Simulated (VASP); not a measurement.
# LaN (Pm-3m) in VASP: further runs, part 3 of 3

VASP 6.6.1. Earlier steps stand in the parts before.

## Step 6: Relaxation of cell and atoms, PBE

Input file INCAR:

```
SYSTEM = LaN
  PREC = Accurate
  ENCUT = 600
  EDIFF = 1E-7
  ISMEAR = 0
  SIGMA = 0.1
  LREAL = .FALSE.
  LASPH = .TRUE.
  NELM = 200
  ALGO = Normal
  ISIF = 3
  LWAVE = .FALSE.
  LCHARG = .FALSE.
  GGA = PE
  IBRION = 2
  NSW = 100
  EDIFFG = -0.01
  GGA_COMPAT = .FALSE.
  NELMIN = 4
  LMAXMIX = 6
```

Input file KPOINTS:

```
regular mesh
0
G
  18 18 18
  0 0 0
```

Input file POSCAR:

```
LaN
1.0
    3.1730733023      0.0000000000      0.0000000000
    0.0000000000      3.1730733023      0.0000000000
    0.0000000000      0.0000000000      3.1730733023
La N
1 1
Direct
    0.5000000000      0.5000000000      0.5000000000
    0.0000000000      0.0000000000      0.0000000000
```

Potentials or basis: VASP PAW PBE potentials, release 64 (La, N).

Launch:

```console
> cat potpaw_PBE.64/La/POTCAR potpaw_PBE.64/N/POTCAR > POTCAR
> mpirun -np 1 vasp_std > vasp.out
```

OUTCAR:

```text
SYSTEM = LaN
   PREC = Accurate
   ENCUT = 600
   EDIFF = 1E-7
   ISMEAR = 0
   LREAL = .FALSE.
   LASPH = .TRUE.
   NELM = 200
   ISIF = 3
   GGA = PE
   IBRION = 2
   NSW = 100
   EDIFFG = -0.01
   NELMIN = 4

 ion  position               nearest neighbor table
   1  0.500  0.500  0.500-
   2  0.000  0.000  0.000-

  LATTYP: Found a simple cubic cell.
 ALAT       =     3.1730733023

  Lattice vectors:

 A1 = (   3.1730733023,   0.0000000000,   0.0000000000)
 A2 = (   0.0000000000,   3.1730733023,   0.0000000000)
 A3 = (   0.0000000000,   0.0000000000,   3.1730733023)

Analysis of symmetry for initial positions (statically):
=====================================================================
 Subroutine PRICEL returns:
 Original cell was already a primitive cell.

 Routine SETGRP: Setting up the symmetry group for a
 simple cubic supercell.

 Subroutine GETGRP returns: Found 48 space group operations
 (whereof 48 operations were pure point group operations)
 out of a pool of 48 trial point group operations.

The static configuration has the point symmetry O_h .

Analysis of symmetry for dynamics (positions and initial velocities):
=====================================================================
 Subroutine PRICEL returns:
 Original cell was already a primitive cell.

 Routine SETGRP: Setting up the symmetry group for a
 simple cubic supercell.

 Subroutine GETGRP returns: Found 48 space group operations
[... 146 lines left out ...]

 Free energy of the ion-electron system (eV)
  ---------------------------------------------------
  ext. energy  EPLUGINS =         0.00000000
  ---------------------------------------------------
  free energy    TOTEN  =       -14.67673699 eV

  energy without entropy =      -14.67516418  energy(sigma->0) =      -14.67595059

 E-fermi :   9.9891     XC(G=0): -11.5257

 val. band max:        9.9854872318   @ k =   0.2778   0.0000   0.0000
 cond. band min:      10.0020474977   @ k =   0.1111   0.0556   0.0000
 fundamental gap:      0.0165602659
 Fermi energy:         9.9891204166

 k-point     1 :       0.0000    0.0000    0.0000
  band No.  band energies     occupation
      1     -22.2366      2.00000
      2      -4.5877      2.00000
      3      -4.5877      2.00000
      4      -4.5877      2.00000
      5      -2.3745      2.00000
      6       9.4422      2.00000
      7       9.4422      2.00000
      8      10.1865      0.00525
      9      10.1865      0.00525
     10      10.1865      0.00525
     11      13.1941      0.00000
     12      13.1941      0.00000
[... 416 lines left out ...]
--------------------------------------- Ionic step        3  -------------------------------------------

 number of electron      15.9999999 magnetization

 Free energy of the ion-electron system (eV)
  ---------------------------------------------------
  ext. energy  EPLUGINS =         0.00000000
  ---------------------------------------------------
  free energy    TOTEN  =       -14.67687452 eV

  energy without entropy =      -14.67529749  energy(sigma->0) =      -14.67608600

 E-fermi :  10.0281     XC(G=0): -11.5426

 val. band max:       10.0220367738   @ k =   0.2778   0.0000   0.0000
 cond. band min:      10.0410913509   @ k =   0.1111   0.0556   0.0000
 fundamental gap:      0.0190545771
 Fermi energy:        10.0281147123

 k-point     1 :       0.0000    0.0000    0.0000
  band No.  band energies     occupation
      1     -22.1935      2.00000
      2      -4.5335      2.00000
      3      -4.5335      2.00000
      4      -4.5335      2.00000
      5      -2.3414      2.00000
      6       9.4765      2.00000
      7       9.4765      2.00000
      8      10.2283      0.00465
      9      10.2283      0.00465
     10      10.2283      0.00465
     11      13.2458      0.00000
     12      13.2458      0.00000
[... 374 lines left out ...]
  FREE ENERGIE OF THE ION-ELECTRON SYSTEM (eV)
  ---------------------------------------------------
  free  energy   TOTEN  =       -14.6768745170 eV

  energy  without entropy=      -14.6752974876  energy(sigma->0) =      -14.67608600

 reached required accuracy - stopping structural energy minimisation
```

OSZICAR:

```text
N       E                     dE             d eps       ncg     rms          rms(c)
DAV:   1     0.131755442458E+03    0.13176E+03   -0.69492E+03  5384   0.233E+03
DAV:   2     0.134163766819E+01   -0.13041E+03   -0.12577E+03  7344   0.285E+02
DAV:   3    -0.155067853406E+02   -0.16848E+02   -0.16255E+02  8064   0.130E+02
DAV:   4    -0.165614240976E+02   -0.10546E+01   -0.99871E+00  9168   0.270E+01
[... 29 lines left out ...]
DAV:   4    -0.146768764834E+02    0.10173E-05   -0.23300E-05  9184   0.588E-02    0.750E-03
DAV:   5    -0.146768761640E+02    0.31936E-06   -0.16301E-06  8472   0.129E-02    0.625E-03
DAV:   6    -0.146768747400E+02    0.14240E-05   -0.26946E-06  9612   0.224E-02    0.166E-03
DAV:   7    -0.146768745840E+02    0.15598E-06   -0.43654E-07  8272   0.665E-03    0.408E-04
DAV:   8    -0.146768745170E+02    0.67029E-07   -0.25420E-08  4340   0.197E-03
   3 F= -.14676875E+02 E0= -.14676086E+02  d E =-.137527E-03
```

CONTCAR:

```text
LaN
   1.00000000000000
     3.1695258085395710    0.0000000000000000    0.0000000000000000
     0.0000000000000000    3.1695258085395710    0.0000000000000000
     0.0000000000000000    0.0000000000000000    3.1695258085395710
  La              N
     1     1
Direct
     0.5000000000000000    0.5000000000000000    0.5000000000000000
     0.0000000000000000    0.0000000000000000    0.0000000000000000

  0.00000000E+00  0.00000000E+00  0.00000000E+00
  0.00000000E+00  0.00000000E+00  0.00000000E+00
```

Run time: 4.2 min. Hardware: 1 thread of Intel Xeon 6975P-C, shared host; peak memory 0.29 GiB.

What came out:

```yaml
Free_energy: -14.6769 eV
Relaxed_volume: 15.92 Å³/atom
Relaxed_cell: a = 3.170 Å, b = 3.170 Å, c = 3.170 Å, α = 90.00°, β = 90.00°, γ = 90.00°
Space_group_after_relaxing_to_0.05_Å: Pm-3m (No. 221)
Energy_gained_by_relaxing: 0.1 meV/atom
Ionic_steps: 3
Pressure_after_relaxing: 0.0 GPa
Band_gap_on_the_k_mesh: zero (band 8 reaches 10.23 eV, above the bottom of band 9 at 9.84 eV)
```

Step by step:
| step | energy change (eV) | largest force (eV/Å) | pressure (GPa) | volume (Å³) |
| --- | --- | --- | --- | --- |
| 1 | 0.0000 | 0.0000 | -0.41 | 31.95 |
| 2 | -0.0001 | 0.0000 | 0.32 | 31.76 |
| 3 | -0.0001 | 0.0000 | 0.00 | 31.84 |

Final structure:
```cif
data_structure
_symmetry_space_group_name_H-M 'P 1'
_symmetry_Int_Tables_number 1
_cell_length_a 3.1695
_cell_length_b 3.1695
_cell_length_c 3.1695
_cell_angle_alpha 90.000
_cell_angle_beta 90.000
_cell_angle_gamma 90.000
_cell_volume 31.84
loop_
_atom_site_label
_atom_site_type_symbol
_atom_site_fract_x
_atom_site_fract_y
_atom_site_fract_z
_atom_site_occupancy
La1 La 0.50000 0.50000 0.50000 1
N1 N 0.00000 0.00000 0.00000 1
```

Caveat: spin-orbit coupling is left out, which moves the levels of the heavy elements.

## Step 7: Summary

```tsv
task	cell	k mesh	gap on the mesh (eV)	pressure (GPa)	relaxed volume (Å³/atom)
single point	a = 3.173 Å, 2 atoms	6 × 6 × 6	none	-0.5	-
single point	a = 3.469 Å, 2 atoms	6 × 6 × 6	none	-18.9	-
relaxation of cell and atoms	relaxed from a = 3.469 Å, 2 atoms	6 × 6 × 6	none	-0.2	15.92
single point	a = 3.172 Å, 2 atoms	18 × 18 × 18	none	-0.3	-
relaxation of cell and atoms	relaxed from a = 3.173 Å, 2 atoms	18 × 18 × 18	none	0.0	15.92
```

Alike in all rows: level PBE; potentials or basis VASP PAW PBE potentials, release 64 (La, N); no spin polarisation; cutoff (eV) 600; smearing gaussian 0.1 eV.

Caveats: spin-orbit coupling is left out, which moves the levels of the heavy elements; the volume moved by over 15 % at a fixed basis, so the end points are rough (some runs).

Absolute energies hang on the potentials; compare differences alone.
